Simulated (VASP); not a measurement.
# Vacuum and the quasiparticle gap of a sheet of GaS, part 4 of 5

Wanted: the quasiparticle gap of a sheet of GaS, and how far the repeats disturb it.

VASP 6.6.1, plane waves and PAW; the level of theory is named at each step.

So far, quasiparticle gap on the mesh (eV): step 5 (G0W0, box 12 Å, bands in the sums 248) 3.86. Also gap on the k-mesh (eV): step 4 (empty bands, box 12 Å) 2.75; step 6 (ground state with more vacuum, box 13.5 Å, height 13.5) 2.75.

## 8. G0W0, box 13.5 Å, bands in the sums 280, height 13.5

This step: G0W0 on PBE; plane waves and PAW (Ga_d_GW, S_GW) (VASP 6.6.1).

G0W0 in the taller cell, at the same response cutoff, frequencies and mesh.

INCAR reads:

```
SYSTEM = GaS
PREC = Accurate
ENCUT = 430
ISMEAR = 0
SIGMA = 0.01
LREAL = .FALSE.
GGA = PE
NBANDS = 280
ALGO = EVGW0
NELMGW = 1
ENCUTGW = 90
NOMEGA = 48
PRECFOCK = Fast
NBANDSGW = 32
LWAVE = .FALSE.
LCHARG = .FALSE.
```

POSCAR reads:

```
GaS
1.0
    3.4771060000      0.0000000000      0.0000000000
   -1.7385530000      3.0112621277      0.0000000000
    0.0000000000      0.0000000000     13.5000000000
Ga S
2 2
Direct
    0.3333333333      0.6666666667      0.5912775961
    0.3333333333      0.6666666667      0.4087224038
    0.6666666667      0.3333333333      0.6767606980
    0.6666666667      0.3333333333      0.3232393020
```

KPOINTS reads:

```
Automatic mesh
0
Gamma
9 9 1
0 0 0
```

PAW data sets: Ga_d_GW and S_GW (PBE family, release 64).

The run is started by

```console
> mpirun -np 8 vasp_std
```

Output:

```text
[banner, memory and clock lines left out]
running    8 mpi-ranks, on    1 nodes
[...]
[... a notice as in an earlier step ...]

 [... a notice as in an earlier step ...]

 LDA part: xc-table for (Slater+PW92), standard interpolation
 found WAVECAR, reading the header
 POSCAR, INCAR and KPOINTS ok, starting setup
[...]
reading WAVECAR
 the WAVECAR file was read successfully
 initial charge from wavefunction
 available memory per node:    139.00 GB, setting MAXMEM to    142336

 The Fermi energy was updated, please check that it is located mid-gap
 values below the HOMO (VB) or above the LUMO (CB) will cause erroneous energies
 E-fermi :   0.5806

 calculate exact exchange contribution
 the WAVEDER file was read successfully
energies w=
    0.000    0.000    0.521    0.000    1.040    0.000    1.555    0.000
    2.064    0.000    2.566    0.000    3.059    0.000    3.544    0.000
    4.020    0.000    4.487    0.000    4.945    0.000    5.396    0.000
[...]
total number of BLAS operations       7453.19 Gflops
NQ=   8    0.3333    0.1111    0.0000,
|.........|.........|.........|.........|.........|.........|.........|.........
 performed      14542000 updates of chi_q(r,r)
 total number of BLAS operations       8817.39 Gflops
NQ=   9    0.4444    0.1111    0.0000,
|.........|.........|.........|.........|.........|.........|.........|.........
 performed      16474000 updates of chi_q(r,r)
 total number of BLAS operations      10029.34 Gflops
NQ=  10    0.2222    0.2222    0.0000,
|.........|.........|.........|.........|.........|.........|.........|.........
 performed      18406000 updates of chi_q(r,r)
 total number of BLAS operations      11164.63 Gflops
NQ=  11    0.3333    0.2222    0.0000,
|.........|.........|.........|.........|.........|.........|.........|.........
 performed      20660000 updates of chi_q(r,r)
 total number of BLAS operations      12538.77 Gflops
NQ=  12    0.3333    0.3333    0.0000,
|.........|.........|.........|.........|.........|.........|.........|.........
 performed      21875000 updates of chi_q(r,r)
 total number of BLAS operations      13263.50 Gflops
 resolving degeneracies of screened two electron integrals

 calculate QP shifts <psi_nk| G(iteration)W_0 |psi_nk>: iteration 1
 entering main loop
```

It took 4 min on 8 MPI ranks of Intel Xeon Platinum 8559C (Emerald Rapids), shared host; peak memory 3.5 GiB.

Parts of OUTCAR (step 8):

```text
 QP shifts <psi_nk| G(iteration)W_0 |psi_nk>: iteration 1
 for sc-GW calculations column KS-energies equals QP-energies in previous step
 and V_xc(KS)=  KS-energies - (<T + V_ion + V_H > + <T+V_H+V_ion>^1  + <V_x>^1)
 k-point   1 :       0.0000    0.0000    0.0000
  band No.  KS-energies  QP-energies   sigma(KS)   V_xc(KS)     V^pw_x(r,r')   Z            occupation Imag(sigma)
    ...
     16      -1.0325      -1.6857     -14.6774     -13.8191     -16.4166       0.7610       2.0000       0.0595
     17      -0.9529      -1.6481     -14.0724     -13.1583     -15.7270       0.7605       2.0000       0.0585
     18      -0.9529      -1.6481     -14.0724     -13.1583     -15.7270       0.7605       2.0000       0.0585
     19      -0.9529      -1.6481     -14.0724     -13.1583     -15.7270       0.7605       2.0000       0.0585
     20       2.5581       3.3513     -10.3017     -11.3033      -6.8893       0.7919       0.0000      -0.0486
     21       3.7543       4.5239     -10.1203     -11.0917      -6.3386       0.7923       0.0000      -0.0603
     22       5.0265       5.0032      -2.6439      -2.6174      -0.8914       0.8808       0.0000      -0.0396
     23       5.3295       6.0790     -10.0074     -10.9816      -5.7731       0.7694       0.0000      -0.0929
    ...

[... 1 part as in an earlier step ...]

[... 2 further parts left out ...]
[key lines of the parts left out:]
E-fermi :   0.5806
```

The gap is now 3.897 eV, +37 meV against the lowest cell. Of the change against the lowest cell, -3 meV is already in the starting gap. The sheet keeps a typed, unrelaxed lattice constant, and the Coulomb interaction between its repeats isn't cut. Spin-orbit coupling is left out.

## 9. Ground state with more vacuum, box 15 Å, height 15

This step: PBE; plane waves and PAW (Ga_d_GW, S_GW) (VASP 6.6.1).

The cell is made 15 Å high around the same sheet, and the chain is run again; the band count grows with the volume, so that the sums reach the same energy.

INCAR reads:

```
SYSTEM = GaS
PREC = Accurate
ENCUT = 430
EDIFF = 1E-08
NELM = 100
ISMEAR = 0
SIGMA = 0.01
LREAL = .FALSE.
ALGO = Normal
GGA = PE
NBANDS = 25
LORBIT = 11
LWAVE = .TRUE.
LCHARG = .FALSE.
KPAR = 8
```

POSCAR reads:

```
GaS
1.0
    3.4771060000      0.0000000000      0.0000000000
   -1.7385530000      3.0112621277      0.0000000000
    0.0000000000      0.0000000000     15.0000000000
Ga S
2 2
Direct
    0.3333333333      0.6666666667      0.5821498365
    0.3333333333      0.6666666667      0.4178501634
    0.6666666667      0.3333333333      0.6590846282
    0.6666666667      0.3333333333      0.3409153718
```

KPOINTS is that of step 8.

The run is started by

```console
> mpirun -np 8 vasp_std
```

Output:

```text
[... set-up lines as in an earlier step ...]
 entering main loop
       N       E                     dE             d eps       ncg     rms          rms(c)
DAV:   1     0.345415571663E+03    0.34542E+03   -0.16979E+04   632   0.137E+03
DAV:   2     0.188112922048E+02   -0.32660E+03   -0.32154E+03   738   0.385E+02
DAV:   3    -0.149593243285E+02   -0.33771E+02   -0.33105E+02   765   0.152E+02
DAV:   4    -0.169669202197E+02   -0.20076E+01   -0.20060E+01  1120   0.397E+01
[...]
DAV:  18    -0.164735426592E+02   -0.22968E-05   -0.25605E-07   576   0.136E-03    0.104E-04
DAV:  19    -0.164735426994E+02   -0.40250E-07   -0.92481E-09   608   0.611E-04    0.731E-05
DAV:  20    -0.164735427070E+02   -0.75715E-08   -0.30417E-09   511   0.634E-04
   1 F= -.16473543E+02 E0= -.16473543E+02  d E =-.275948E-26
 writing wavefunctions
```

It took 8.4 s on 8 MPI ranks; peak memory 2.2 GiB.

OUTCAR, selected parts (step 9):

```text
  Total        3.3521842      3.3521842      0.0338998      0.0000000      0.0000000     -0.0000000
  in kB       34.1964254     34.1964254      0.3458195      0.0000000      0.0000000     -0.0000000
  external PRESSURE =      22.9128901 kB  Pullay stress =       0.0000000 kB

 POSITION                                       TOTAL-FORCE (eV/Angst)
 -----------------------------------------------------------------------------------
     -0.00000      2.00751      8.73225        -0.000000     -0.000000     -0.010380
     -0.00000      2.00751      6.26775        -0.000000     -0.000000      0.010380
      1.73855      1.00375      9.88627         0.000000      0.000000      0.036523
      1.73855      1.00375      5.11373         0.000000      0.000000     -0.036523
 -----------------------------------------------------------------------------------
    total drift:                                0.000016     -0.000010      0.000001

  FREE ENERGIE OF THE ION-ELECTRON SYSTEM (eV)
  ---------------------------------------------------
  free  energy   TOTEN  =       -16.4735427070 eV

  energy  without entropy=      -16.4735427070  energy(sigma->0) =      -16.47354271

[... 1 part as in an earlier step ...]

[... 2 further parts left out ...]
[key lines of the parts left out:]
E-fermi :  -1.2873
```

## 10. Empty bands, box 15 Å, height 15

The empty bands are made again, for the run that follows.

INCAR reads:

```
SYSTEM = GaS
PREC = Accurate
ENCUT = 430
ISMEAR = 0
SIGMA = 0.01
LREAL = .FALSE.
GGA = PE
NBANDS = 312
ALGO = Exact
NELM = 1
LWAVE = .TRUE.
LCHARG = .FALSE.
LOPTICS = .TRUE.
NEDOS = 1000
CSHIFT = 0.1
```

POSCAR is that of step 9.

KPOINTS is that of step 9.

The run is started by

```console
> mpirun -np 8 vasp_std
```

Output:

```text
[banner, memory and clock lines left out]
running    8 mpi-ranks, on    1 nodes
[...]
[... a notice as in an earlier step ...]

 LDA part: xc-table for (Slater+PW92), standard interpolation
 found WAVECAR, reading the header
  number of bands has changed, file:    25 present:   312
  trying to continue reading WAVECAR, but it might fail
 POSCAR, INCAR and KPOINTS ok, starting setup
[...]
reading WAVECAR
 random initialization beyond band           25
 the WAVECAR file was read successfully
 initial charge from wavefunction
 entering main loop
       N       E                     dE             d eps       ncg     rms          rms(c)
DIA:   1    -0.164735427130E+02   -0.16474E+02    0.00000E+00     0   0.000E+00
   1 F= -.16473543E+02 E0= -.16473543E+02  d E =-.343550E-11
 writing wavefunctions
 optical routines
 imaginary and real dielectric function
 recalculating local potential from charge density
 direction            1
 direction            2
 direction            3
```

It took 69 s on 8 MPI ranks; peak memory 4.2 GiB; 9 min of CPU time.

From OUTCAR (step 10):

```text
  Total        3.3501560      3.3501560      0.0319194      0.0000000     -0.0000000      0.0000000
  in kB       34.1757351     34.1757351      0.3256170      0.0000000     -0.0000000      0.0000000
  external PRESSURE =      22.8923624 kB  Pullay stress =       0.0000000 kB

 POSITION                                       TOTAL-FORCE (eV/Angst)
 -----------------------------------------------------------------------------------
     -0.00000      2.00751      8.73225        -0.000000      0.000000     -0.010360
     -0.00000      2.00751      6.26775        -0.000000     -0.000000      0.010360
      1.73855      1.00375      9.88627         0.000000     -0.000000      0.036524
      1.73855      1.00375      5.11373         0.000000     -0.000000     -0.036524
 -----------------------------------------------------------------------------------
    total drift:                                0.000016     -0.000010      0.000001

  FREE ENERGIE OF THE ION-ELECTRON SYSTEM (eV)
  ---------------------------------------------------
  free  energy   TOTEN  =       -16.4735427130 eV

  energy  without entropy=      -16.4735427130  energy(sigma->0) =      -16.47354271

[... 1 part as in an earlier step ...]

[... 2 further parts left out ...]
[key lines of the parts left out:]
E-fermi :  -1.3172
```

WAVECAR now holds 312 bands for 38 electrons.

## 11. G0W0, box 15 Å, bands in the sums 312, height 15

This step: G0W0 on PBE; plane waves and PAW (Ga_d_GW, S_GW) (VASP 6.6.1).

INCAR reads:

```
SYSTEM = GaS
PREC = Accurate
ENCUT = 430
ISMEAR = 0
SIGMA = 0.01
LREAL = .FALSE.
GGA = PE
NBANDS = 312
ALGO = EVGW0
NELMGW = 1
ENCUTGW = 90
NOMEGA = 48
PRECFOCK = Fast
NBANDSGW = 32
LWAVE = .FALSE.
LCHARG = .FALSE.
```

POSCAR is that of step 10.

KPOINTS is that of step 10.

The run is started by

```console
> mpirun -np 8 vasp_std
```

Output:

```text
[banner, memory and clock lines left out]
running    8 mpi-ranks, on    1 nodes
[...]
[... a notice as in an earlier step ...]

 [... a notice as in an earlier step ...]

 LDA part: xc-table for (Slater+PW92), standard interpolation
 found WAVECAR, reading the header
 POSCAR, INCAR and KPOINTS ok, starting setup
[...]
reading WAVECAR
 the WAVECAR file was read successfully
 initial charge from wavefunction
 available memory per node:    142.41 GB, setting MAXMEM to    145829

 The Fermi energy was updated, please check that it is located mid-gap
 values below the HOMO (VB) or above the LUMO (CB) will cause erroneous energies
 E-fermi :   0.0138

 calculate exact exchange contribution
 the WAVEDER file was read successfully
energies w=
    0.000    0.000    0.496    0.000    0.991    0.000    1.481    0.000
    1.966    0.000    2.444    0.000    2.914    0.000    3.376    0.000
    3.829    0.000    4.274    0.000    4.711    0.000    5.141    0.000
[...]
total number of BLAS operations      10313.02 Gflops
NQ=   8    0.3333    0.1111    0.0000,
|.........|.........|.........|.........|.........|.........|.........|.........
 performed      16258000 updates of chi_q(r,r)
 total number of BLAS operations      12187.86 Gflops
NQ=   9    0.4444    0.1111    0.0000,
|.........|.........|.........|.........|.........|.........|.........|.........
 performed      18417000 updates of chi_q(r,r)
 total number of BLAS operations      13742.94 Gflops
NQ=  10    0.2222    0.2222    0.0000,
|.........|.........|.........|.........|.........|.........|.........|.........
 performed      20576000 updates of chi_q(r,r)
 total number of BLAS operations      15329.28 Gflops
NQ=  11    0.3333    0.2222    0.0000,
|.........|.........|.........|.........|.........|.........|.........|.........
 performed      23095000 updates of chi_q(r,r)
 total number of BLAS operations      17216.43 Gflops
NQ=  12    0.3333    0.3333    0.0000,
|.........|.........|.........|.........|.........|.........|.........|.........
 performed      24456000 updates of chi_q(r,r)
 total number of BLAS operations      18256.12 Gflops
 resolving degeneracies of screened two electron integrals

 calculate QP shifts <psi_nk| G(iteration)W_0 |psi_nk>: iteration 1
 entering main loop
```

The job ended after 4.8 min (8 MPI ranks; peak memory 4.1 GiB; 38 min of CPU time).

From OUTCAR (step 11):

```text
 QP shifts <psi_nk| G(iteration)W_0 |psi_nk>: iteration 1
 for sc-GW calculations column KS-energies equals QP-energies in previous step
 and V_xc(KS)=  KS-energies - (<T + V_ion + V_H > + <T+V_H+V_ion>^1  + <V_x>^1)
 k-point   1 :       0.0000    0.0000    0.0000
  band No.  KS-energies  QP-energies   sigma(KS)   V_xc(KS)     V^pw_x(r,r')   Z            occupation Imag(sigma)
    ...
     16      -1.5995      -2.2705     -14.7027     -13.8190     -16.4244       0.7593       2.0000       0.0644
     17      -1.5196      -2.2330     -14.0995     -13.1608     -15.7290       0.7599       2.0000       0.0623
     18      -1.5196      -2.2330     -14.0995     -13.1608     -15.7290       0.7599       2.0000       0.0623
     19      -1.5196      -2.2330     -14.0995     -13.1608     -15.7290       0.7599       2.0000       0.0623
     20       1.9843       2.7876     -10.2248     -11.2400      -6.8454       0.7913       0.0000      -0.0399
     21       3.1887       3.9742     -10.1189     -11.1132      -6.3427       0.7900       0.0000      -0.0511
     22       4.5429       4.4673      -2.3210      -2.2361      -0.7528       0.8897       0.0000      -0.0342
     23       4.7624       5.5278      -9.9874     -10.9816      -5.7691       0.7698       0.0000      -0.0836
    ...

[... 1 part as in an earlier step ...]

[... 2 further parts left out ...]
[key lines of the parts left out:]
E-fermi :   0.0138
```

The gap is now 3.928 eV, +68 meV against the lowest cell. Of the change against the lowest cell, -4 meV is already in the starting gap. The sheet keeps a typed, unrelaxed lattice constant, and the Coulomb interaction between its repeats isn't cut. Spin-orbit coupling is left out.

## 12. Ground state with more vacuum, box 19 Å, height 19

This step: PBE; plane waves and PAW (Ga_d_GW, S_GW) (VASP 6.6.1).

The cell is made 19 Å high around the same sheet, and the chain is run again; the band count grows with the volume, so that the sums reach the same energy.

INCAR reads:

```
SYSTEM = GaS
PREC = Accurate
ENCUT = 430
EDIFF = 1E-08
NELM = 100
ISMEAR = 0
SIGMA = 0.01
LREAL = .FALSE.
ALGO = Normal
GGA = PE
NBANDS = 25
LORBIT = 11
LWAVE = .TRUE.
LCHARG = .FALSE.
KPAR = 8
```

POSCAR reads:

```
GaS
1.0
    3.4771060000      0.0000000000      0.0000000000
   -1.7385530000      3.0112621277      0.0000000000
    0.0000000000      0.0000000000     19.0000000000
Ga S
2 2
Direct
    0.3333333333      0.6666666667      0.5648551341
    0.3333333333      0.6666666667      0.4351448659
    0.6666666667      0.3333333333      0.6255931275
    0.6666666667      0.3333333333      0.3744068725
```

KPOINTS is that of step 11.

The run is started by

```console
> mpirun -np 8 vasp_std
```

Output:

```text
[... set-up lines as in an earlier step ...]
 entering main loop
       N       E                     dE             d eps       ncg     rms          rms(c)
DAV:   1     0.342393543419E+03    0.34239E+03   -0.16289E+04   648   0.127E+03
DAV:   2     0.194425585378E+02   -0.32295E+03   -0.31729E+03   744   0.370E+02
DAV:   3    -0.150759177114E+02   -0.34518E+02   -0.34342E+02   790   0.151E+02
DAV:   4    -0.169675564572E+02   -0.18916E+01   -0.18896E+01  1104   0.388E+01
[...]
DAV:  21    -0.164734078474E+02   -0.15323E-06   -0.54272E-09   565   0.614E-04    0.327E-05
DAV:  22    -0.164734079270E+02   -0.79602E-07   -0.31339E-09   481   0.484E-04    0.192E-05
DAV:  23    -0.164734079292E+02   -0.21855E-08   -0.55669E-10   555   0.343E-04
   1 F= -.16473408E+02 E0= -.16473408E+02  d E =-.354976E-28
 writing wavefunctions
```

Elapsed: 13 s, on 8 MPI ranks; peak memory 2.6 GiB; 99 s of CPU time.

OUTCAR, selected parts (step 12):

```text
  Total        3.3495551      3.3495551      0.0262542      0.0000000      0.0000000     -0.0000000
  in kB       26.9760042     26.9760042      0.2114410      0.0000000      0.0000000     -0.0000000
  external PRESSURE =      18.0544831 kB  Pullay stress =       0.0000000 kB

 POSITION                                       TOTAL-FORCE (eV/Angst)
 -----------------------------------------------------------------------------------
     -0.00000      2.00751     10.73225        -0.000000      0.000000     -0.011549
     -0.00000      2.00751      8.26775         0.000000     -0.000000      0.011549
      1.73855      1.00375     11.88627        -0.000000     -0.000000      0.036460
      1.73855      1.00375      7.11373        -0.000000     -0.000000     -0.036460
 -----------------------------------------------------------------------------------
    total drift:                                0.000016     -0.000009     -0.000000

  FREE ENERGIE OF THE ION-ELECTRON SYSTEM (eV)
  ---------------------------------------------------
  free  energy   TOTEN  =       -16.4734079292 eV

  energy  without entropy=      -16.4734079292  energy(sigma->0) =      -16.47340793

[... 1 part as in an earlier step ...]

[... 2 further parts left out ...]
[key lines of the parts left out:]
E-fermi :  -2.3603
```

## 13. Empty bands, box 19 Å, height 19

The empty bands are made again, for the run that follows.

INCAR reads:

```
SYSTEM = GaS
PREC = Accurate
ENCUT = 430
ISMEAR = 0
SIGMA = 0.01
LREAL = .FALSE.
GGA = PE
NBANDS = 392
ALGO = Exact
NELM = 1
LWAVE = .TRUE.
LCHARG = .FALSE.
LOPTICS = .TRUE.
NEDOS = 1000
CSHIFT = 0.1
```

POSCAR is that of step 12.

KPOINTS is that of step 12.

The run is started by

```console
> mpirun -np 8 vasp_std
```

Output:

```text
[banner, memory and clock lines left out]
running    8 mpi-ranks, on    1 nodes
[...]
[... a notice as in an earlier step ...]

 LDA part: xc-table for (Slater+PW92), standard interpolation
 found WAVECAR, reading the header
  number of bands has changed, file:    25 present:   392
  trying to continue reading WAVECAR, but it might fail
 POSCAR, INCAR and KPOINTS ok, starting setup
[...]
reading WAVECAR
 random initialization beyond band           25
 the WAVECAR file was read successfully
 initial charge from wavefunction
 entering main loop
       N       E                     dE             d eps       ncg     rms          rms(c)
DIA:   1    -0.164734079344E+02   -0.16473E+02    0.00000E+00     0   0.000E+00
   1 F= -.16473408E+02 E0= -.16473408E+02  d E =-.307901E-28
 writing wavefunctions
 optical routines
 imaginary and real dielectric function
 recalculating local potential from charge density
 direction            1
 direction            2
 direction            3
```

It took 2.5 min on 8 MPI ranks; peak memory 6.1 GiB.

Parts of OUTCAR (step 13):

```text
  Total        3.3502754      3.3502754      0.0270207      0.0000000      0.0000000      0.0000000
  in kB       26.9818051     26.9818051      0.2176145      0.0000000      0.0000000      0.0000000
  external PRESSURE =      18.0604082 kB  Pullay stress =       0.0000000 kB

 POSITION                                       TOTAL-FORCE (eV/Angst)
 -----------------------------------------------------------------------------------
     -0.00000      2.00751     10.73225         0.000000     -0.000000     -0.011571
     -0.00000      2.00751      8.26775        -0.000000     -0.000000      0.011571
      1.73855      1.00375     11.88627        -0.000000      0.000000      0.036463
      1.73855      1.00375      7.11373        -0.000000      0.000000     -0.036463
 -----------------------------------------------------------------------------------
    total drift:                                0.000016     -0.000009     -0.000000

  FREE ENERGIE OF THE ION-ELECTRON SYSTEM (eV)
  ---------------------------------------------------
  free  energy   TOTEN  =       -16.4734079344 eV

  energy  without entropy=      -16.4734079344  energy(sigma->0) =      -16.47340793

[... 1 part as in an earlier step ...]

[... 2 further parts left out ...]
[key lines of the parts left out:]
E-fermi :  -2.3603
```

WAVECAR now holds 392 bands for 38 electrons.

(Part 4 of 5 ends here.)

[Lines on the potential files, build, host, timing and source positions are cut from VASP's logs without a mark.]

[Logs are printed without paths, hosts, clocks, repeated set-up lines and the standing remarks that a program may print on its own settings, such as how far it seeks lower states.]

[Hosts, paths, dates, database ids (printed as entryN), source tags and the programs' standing remarks are cut or masked in the printed files.]

[Pressures printed for these runs are not shown converged in the cutoff: they can be off by several GPa and have the wrong sign.]

[In band tables of VASP the shares of atoms and orbitals are scaled to a sum of 1 inside the atoms' spheres.]
